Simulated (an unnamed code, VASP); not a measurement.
GaAsCl2: VASP beside the unnamed code

```
Ga As Cl
1.0
     4.11394    0.00000    0.00000
    -2.05697    3.56278    0.00000
     0.00000    0.00000   34.30667
Ga As Cl
1 1 2
Cartesian
  0.0000 2.3752 16.3861
  2.0570 1.1876 15.6453
  0.0000 2.3752 18.5399
  2.0570 1.1876 13.4586
```

The cell was built by a generator and needn't be a form met in nature.

Alike in both runs: functional PBE; dispersion D3(BJ); k mesh 6 × 6 × 1; occupations gaussian, width 0.1 eV; no spin polarisation.

The unnamed code relaxed the structure, and its values are those at the end. VASP's run is a single point on that final structure, the one shown.

|  | VASP | unnamed code |
| --- | --- | --- |
| version | VASP 6.6.1 | unnamed code |
| potentials or method | VASP PAW PBE potentials, release 64 (Ga_d, As, Cl) | scalar-relativistic, plane waves, PAW |
| plane-wave cutoff (eV) | 520 | 420 |
| valence electrons in the cell | 32 | 42 |

|  | VASP | unnamed code | unnamed code less VASP |
| --- | --- | --- | --- |
| gap on the k mesh at the Fermi level (eV) | 0.95 | 0.95 | -0.005 |
| least direct gap on the mesh (eV) | 0.95 | 0.95 | -0.005 |
| rms of the force components (eV/Å) | 0.015 | 0.020 | +0.0049 |

With one functional, cell and mesh, what is left measures potentials, basis and numerics. The two sets of potentials don't hold the same shells in valence. The unnamed code warned: «slab_cell_height_set».

PBE gaps usually lie below the measured ones, often by a third to a half.
